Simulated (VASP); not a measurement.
# ScPt in VASP: a series of runs

Runs on ScPt. Level: PBEsol. Tasks: single point.

Everything below comes from runs of VASP 6.6.1. Logs are shortened: lines on timing, memory, paths and dates and some standing lists are left out, and cuts for length are marked.

**1. The cell of the first run**

Symmetry: Pm-3m, No. 221, cubic system. Conventional cell: a = 3.283 Å, b = 3.283 Å, c = 3.283 Å, α = 90.00°, β = 90.00°, γ = 90.00°. Within 3.7 Å of Sc (site symmetry m-3m) lie 8 Pt at 2.84 Å and 6 Sc at 3.28 Å. Within 3.7 Å of Pt (site symmetry m-3m) lie 8 Sc at 2.84 Å and 6 Pt at 3.28 Å.

**2. Single point, PBEsol (volume scaled by 1.020)**

INCAR

```
SYSTEM = ScPt
PREC = Accurate
ENCUT = 520
EDIFF = 1E-6
ISMEAR = 0
SIGMA = 0.05
LREAL = .FALSE.
LASPH = .TRUE.
NELM = 80
ALGO = Normal
ISIF = 2
LWAVE = .FALSE.
LCHARG = .FALSE.
GGA = PS
NBANDS = 18
```

KPOINTS

```
regular mesh
0
G
  10 10 10
  0 0 0
```

POSCAR

```
ScPt
1.0
    3.2833744697      0.0000000000      0.0000000000
    0.0000000000      3.2833744697      0.0000000000
    0.0000000000      0.0000000000      3.2833744697
Sc Pt
1 1
Direct
    0.0000000000      0.0000000000      0.0000000000
    0.5000000000      0.5000000000      0.5000000000
```

Potentials or basis: VASP PAW PBE potentials, release 64 (Sc_sv, Pt).

The run is started by

```console
> cat potpaw_PBE.64/Sc_sv/POTCAR potpaw_PBE.64/Pt/POTCAR > POTCAR
> mpirun -np 1 vasp_std > vasp.out
```

OUTCAR:

```text
SYSTEM = ScPt
   PREC = Accurate
   ENCUT = 520
   EDIFF = 1E-6
   ISMEAR = 0
   LREAL = .FALSE.
   LASPH = .TRUE.
   NELM = 80
   ISIF = 2
   GGA = PS

 ion  position               nearest neighbor table
   1  0.000  0.000  0.000-   2 2.84   2 2.84   2 2.84   2 2.84   2 2.84   2 2.84   2 2.84   2 2.84

   2  0.500  0.500  0.500-   1 2.84   1 2.84   1 2.84   1 2.84   1 2.84   1 2.84   1 2.84   1 2.84

  LATTYP: Found a simple cubic cell.
 ALAT       =     3.2833744697

  Lattice vectors:

 A1 = (   3.2833744697,   0.0000000000,   0.0000000000)
 A2 = (   0.0000000000,   3.2833744697,   0.0000000000)
 A3 = (   0.0000000000,   0.0000000000,   3.2833744697)

Analysis of symmetry for initial positions (statically):
=====================================================================
 Subroutine PRICEL returns:
 Original cell was already a primitive cell.

 Routine SETGRP: Setting up the symmetry group for a
 simple cubic supercell.

 Subroutine GETGRP returns: Found 48 space group operations
 (whereof 48 operations were pure point group operations)
 out of a pool of 48 trial point group operations.

The static configuration has the point symmetry O_h .

Analysis of symmetry for dynamics (positions and initial velocities):
=====================================================================
 Subroutine PRICEL returns:
 Original cell was already a primitive cell.

 Routine SETGRP: Setting up the symmetry group for a
 simple cubic supercell.

 Subroutine GETGRP returns: Found 48 space group operations
 (whereof 48 operations were pure point group operations)
 out of a pool of 48 trial point group operations.

The dynamic configuration has the point symmetry O_h .

 Subroutine INISYM returns: Found 48 space group operations
 (whereof 48 operations are pure point group operations),
 and found     1 'primitive' translations

----------------------------------------------------------------------------------------

                                     Primitive cell

  volume of cell :      35.3966

  direct lattice vectors                    reciprocal lattice vectors
     3.283374470  0.000000000  0.000000000     0.304564712  0.000000000  0.000000000
     0.000000000  3.283374470  0.000000000     0.000000000  0.304564712  0.000000000
     0.000000000  0.000000000  3.283374470     0.000000000  0.000000000  0.304564712

  length of vectors
     3.283374470  3.283374470  3.283374470     0.304564712  0.304564712  0.304564712

  position of ions in fractional coordinates (direct lattice)
     0.000000000  0.000000000  0.000000000
     0.500000000  0.500000000  0.500000000

  ion indices of the primitive-cell ions
   primitive index   ion index
                 1           1
                 2           2

----------------------------------------------------------------------------------------

 KPOINTS: regular mesh

Automatic generation of k-mesh.
 Grid dimensions read from file:
 generate k-points for:   10   10   10

 Generating k-lattice:

  Cartesian coordinates                     Fractional coordinates (reciprocal lattice)
     0.030456471  0.000000000  0.000000000     0.100000000  0.000000000  0.000000000
     0.000000000  0.030456471  0.000000000     0.000000000  0.100000000  0.000000000
     0.000000000  0.000000000  0.030456471     0.000000000  0.000000000  0.100000000

  Length of vectors
     0.030456471  0.030456471  0.030456471

  Shift w.r.t. Gamma in fractional coordinates (k-lattice)
     0.000000000  0.000000000  0.000000000

 Subroutine IBZKPT returns following result:
 ===========================================

 Found     56 irreducible k-points:

 Following reciprocal coordinates:
            Coordinates               Weight
  0.000000  0.000000  0.000000      1.000000
  0.100000  0.000000  0.000000      6.000000
  0.200000  0.000000  0.000000      6.000000
  0.300000  0.000000  0.000000      6.000000
  0.400000  0.000000  0.000000      6.000000
  0.500000  0.000000  0.000000      3.000000
[... 16 lines left out ...]
  0.200000  0.100000  0.100000     24.000000
  0.300000  0.100000  0.100000     24.000000
 [... further k-points ...]
   k-points           NKPTS =     56   k-points in BZ     NKDIM =     56   number of bands    NBANDS=     18
   number of dos      NEDOS =    301   number of ions     NIONS =      2
   total plane-waves  NPLWV =  13824
   dimension x,y,z NGX =    24 NGY =   24 NGZ =   24
   dimension x,y,z NGXF=    48 NGYF=   48 NGZF=   48
   ions per type =               1   1
   NGX,Y,Z   is equivalent  to a cutoff of  12.15, 12.15, 12.15 a.u.
   NGXF,Y,Z  is equivalent  to a cutoff of  24.30, 24.30, 24.30 a.u.
 SYSTEM =  ScPt
   PREC   = accura    normal or accurate (medium, high low for compatibility)
   ISTART =      0    job   : 0-new  1-cont  2-samecut
   ICHARG =      2    charge: 1-file 2-atom 10-const
   ISPIN  =      1    spin polarized calculation?
   LNONCOLLINEAR =      F non collinear calculations
   LSORBIT =      F    spin-orbit coupling
   LASPH  =      T    aspherical Exc in radial PAW
   ENCUT  =  520.0 eV  38.22 Ry    6.18 a.u.   6.10  6.10  6.10*2*pi/ulx,y,z
   NELM   =     80;   NELMIN=  2; NELMDL= -5     # of ELM steps
   EDIFF  = 0.1E-05   stopping-criterion for ELM
   LREAL  =      F    real-space projection
   EDIFFG = 0.1E-04   stopping-criterion for IOM
   NSW    =      0    number of steps for IOM
   IBRION =     -1    ionic relax: 0-MD 1-quasi-New 2-CG
   NFREE  =      0    steps in history (QN), initial steepest desc. (CG)
   ISIF   =      2    stress and relaxation
   ISYM   =      2    0-nonsym 1-usesym 2-fastsym
   POTIM  = 0.5000    time-step for ionic-motion
   TEBEG  =    0.0;   TEEND  =   0.0 temperature during run
   PSTRESS=    0.0 pullay stress
   NELECT =      21.0000    total number of electrons
   NUPDOWN=      -1.0000    fix difference up-down
   EMIN   =  10.00;   EMAX   =-10.00  energy-range for DOS
   EFERMI =   0.00;   METHOD = LEGACY
   ISMEAR =     0;   SIGMA  =   0.05  broadening in eV -4-tet -1-fermi 0-gaus
   EFERMI_NEDOS =   21; number of points for ismear=-14 and -15
   IALGO  =     38    algorithm
   IMIX   =      4    mixing-type and parameters
     AMIX     =   0.40;   BMIX     =  1.00
     AMIX_MAG =   1.60;   BMIX_MAG =  1.00
  volume/ion in A,a.u.               =      17.70       119.43
  Fermi-wavevector in a.u.,A,eV,Ry     =   1.375606  2.599519 25.746208  1.892293
  Thomas-Fermi vector in A             =   2.500927
   LORBIT       =      0    0 simple, 1 ext, 2 COOP (PROOUT), +10 PAW based schemes
   GGA     = PS    functional components
   LHFCALC =     F    Hartree Fock is set to
   AEXX    =    0.0000 exact exchange contribution
   IVDW    =     0    specifies the selected vdW correction
   LEPSILON=     F    determine dielectric tensor
   LRPA    =     F    only Hartree local field effects (RPA)
 non-spin polarized calculation
 Gauss-broadening in eV      SIGMA  =   0.05
  energy-cutoff  :      520.00
  volume of cell :       35.40
 maximum number of plane-waves:       972
   NGX = 13   NGY = 13   NGZ = 13

 number of electron      20.9999993 magnetization

 Free energy of the ion-electron system (eV)
  ---------------------------------------------------
  ext. energy  EPLUGINS =         0.00000000
  ---------------------------------------------------
  free energy    TOTEN  =       -15.95113595 eV

  energy without entropy =      -15.94906103  energy(sigma->0) =      -15.95009849

 E-fermi :   7.7871     XC(G=0): -12.0500

 val. band max:        7.7660682613   @ k =   0.5000   0.5000   0.1000
 cond. band min:       7.8107032057   @ k =   0.4000   0.2000   0.2000
 fundamental gap:      0.0446349444
 Fermi energy:         7.7871270477

 k-point     1 :       0.0000    0.0000    0.0000
  band No.  band energies     occupation
      1     -41.8900      2.00000
      2     -20.5089      2.00000
      3     -20.5089      2.00000
      4     -20.5089      2.00000
      5      -0.3213      2.00000
      6       2.6038      2.00000
[... 10 lines left out ...]
     17      14.9596      0.00000
     18      14.9596      0.00000

 k-point     2 :       0.1000    0.0000    0.0000
  band No.  band energies     occupation
      1     -41.8880      2.00000
      2     -20.5316      2.00000
      3     -20.5078      2.00000
      4     -20.5078      2.00000
      5      -0.1402      2.00000
      6       2.6687      2.00000
[... 10 lines left out ...]
     17      15.5460      0.00000
     18      15.5460      0.00000

 k-point     3 :       0.2000    0.0000    0.0000
  band No.  band energies     occupation
      1     -41.8825      2.00000
      2     -20.5906      2.00000
      3     -20.5048      2.00000
      4     -20.5048      2.00000
      5       0.3756      2.00000
      6       2.8503      2.00000
[... 10 lines left out ...]
     17      16.9008      0.00000
     18      16.9008      0.00000

 k-point     4 :       0.3000    0.0000    0.0000
  band No.  band energies     occupation
      1     -41.8758      2.00000
      2     -20.6627      2.00000
      3     -20.5011      2.00000
      4     -20.5011      2.00000
      5       1.1258      2.00000
      6       3.1042      2.00000
[... 10 lines left out ...]
     17      18.5955      0.00000
     18      18.5955      0.00000

 k-point     5 :       0.4000    0.0000    0.0000
  band No.  band energies     occupation
      1     -41.8704      2.00000
      2     -20.7203      2.00000
      3     -20.4981      2.00000
      4     -20.4981      2.00000
      5       1.8681      2.00000
      6       3.3431      2.00000
[... 10 lines left out ...]
     17      20.3881      0.00000
     18      20.3881      0.00000

 k-point     6 :       0.5000    0.0000    0.0000
  band No.  band energies     occupation
      1     -41.8683      2.00000
      2     -20.7422      2.00000
      3     -20.4970      2.00000
      4     -20.4970      2.00000
      5       2.1926      2.00000
      6       3.4451      2.00000
[... 10 lines left out ...]
     17      21.2508      0.00000
     18      21.5663      0.00000

 k-point     7 :       0.1000    0.1000    0.0000
  band No.  band energies     occupation
      1     -41.8859      2.00000
      2     -20.5331      2.00000
      3     -20.5272      2.00000
      4     -20.5065      2.00000
      5       0.0363      2.00000
      6       2.7517      2.00000
[... 10 lines left out ...]
     17      14.9012      0.00000
     18      16.0004      0.00000

 k-point     8 :       0.2000    0.1000    0.0000
  band No.  band energies     occupation
      1     -41.8806      2.00000
      2     -20.5887      2.00000
      3     -20.5260      2.00000
      4     -20.5032      2.00000
      5       0.5367      2.00000
      6       2.9292      2.00000
[... 10 lines left out ...]
     17      16.0274      0.00000
     18      17.1640      0.00000
[... 229 lines left out ...]
     17      14.7184      0.00000
     18      17.4398      0.00000

 k-point    20 :       0.5000    0.4000    0.0000
  band No.  band energies     occupation
      1     -41.8522      2.00000
      2     -20.7006      2.00000
      3     -20.6775      2.00000
      4     -20.4750      2.00000
      5       2.3152      2.00000
      6       2.5997      2.00000
[... 10 lines left out ...]
     17      14.6431      0.00000
     18      16.9978      0.00000

 k-point    21 :       0.5000    0.5000    0.0000
  band No.  band energies     occupation
      1     -41.8505      2.00000
      2     -20.6962      2.00000
      3     -20.6962      2.00000
      4     -20.4727      2.00000
      5       2.2810      2.00000
      6       2.5011      2.00000
[... 10 lines left out ...]
     17      14.3137      0.00000
     18      16.6679      0.00000

 k-point    22 :       0.1000    0.1000    0.1000
  band No.  band energies     occupation
      1     -41.8839      2.00000
      2     -20.5338      2.00000
      3     -20.5261      2.00000
      4     -20.5261      2.00000
      5       0.2094      2.00000
      6       2.8653      2.00000
[... 10 lines left out ...]
     17      15.1972      0.00000
     18      15.2309      0.00000

 k-point    23 :       0.2000    0.1000    0.1000
  band No.  band energies     occupation
      1     -41.8787      2.00000
      2     -20.5866      2.00000
      3     -20.5256      2.00000
      4     -20.5230      2.00000
      5       0.6988      2.00000
      6       3.0247      2.00000
[... 10 lines left out ...]
     17      16.0798      0.00000
     18      16.4646      0.00000

 k-point    24 :       0.3000    0.1000    0.1000
  band No.  band energies     occupation
      1     -41.8722      2.00000
      2     -20.6565      2.00000
      3     -20.5197      2.00000
      4     -20.5192      2.00000
      5       1.3984      2.00000
      6       3.2462      2.00000
[... 10 lines left out ...]
     17      17.2142      0.00000
     18      17.9826      0.00000

 [... further k-points ...]
[... 5 lines left out ...]
  --------------------------------------------------------------------------------------
  -------------------------------------------------------------------------------------
  Total       -0.6159611     -0.6159611     -0.6159611     -0.0000000     -0.0000000      0.0000000
  in kB      -27.8806312    -27.8806312    -27.8806312     -0.0000000     -0.0000000      0.0000000
  external PRESSURE =     -27.8806312 kB  Pullay stress =       0.0000000 kB

 VOLUME and BASIS-vectors are now :
 -----------------------------------------------------------------------------
  energy-cutoff  :      520.00
  volume of cell :       35.40
      direct lattice vectors                 reciprocal lattice vectors
     3.283374470  0.000000000  0.000000000     0.304564712  0.000000000  0.000000000
     0.000000000  3.283374470  0.000000000     0.000000000  0.304564712  0.000000000
     0.000000000  0.000000000  3.283374470     0.000000000  0.000000000  0.304564712

 POSITION                                       TOTAL-FORCE (eV/Angst)
 -----------------------------------------------------------------------------------
      0.00000      0.00000      0.00000         0.000000      0.000000      0.000000
      1.64169      1.64169      1.64169         0.000000      0.000000      0.000000
 -----------------------------------------------------------------------------------
    total drift:                                0.000000      0.000000     -0.000000

  FREE ENERGIE OF THE ION-ELECTRON SYSTEM (eV)
  ---------------------------------------------------
  free  energy   TOTEN  =       -15.9511359545 eV

  energy  without entropy=      -15.9490610302  energy(sigma->0) =      -15.95009849
```

Run time: 14 s. Hardware: 1 thread of Intel Xeon Platinum 8488C (Sapphire Rapids), shared host; peak memory 0.16 GiB.

What came out:

* Free energy: -15.9511 eV
* Pressure: -2.8 GPa

Levels at points of the mesh, in eV from the Fermi level:
```tsv
k point	band 6	band 7	band 8	band 9	band 10	band 11	band 12	band 13	band 14	band 15
(0.00, 0.00, 0.00)	-5.18	-5.18	-2.83	-2.83	-2.83	1.41	1.41	3.39	3.39	3.39
(0.50, 0.00, 0.00)	-4.34	-3.37	-3.22	-3.22	-2.44	-0.94	-0.13	1.15	1.15	2.65
(0.50, 0.50, 0.00)	-5.29	-3.86	-3.86	-1.61	-0.85	0.23	0.23	1.91	3.45	3.45
(0.50, 0.50, 0.50)	-4.31	-4.31	-1.56	-1.56	-1.42	-1.42	-1.42	2.95	3.62	3.62
```

Caveat: the PAW data sets were made with another functional, which shifts forces and pressure a little; spin-orbit coupling is left out, which moves the levels of the heavy elements.

(Part 1 of 2 ends here.)
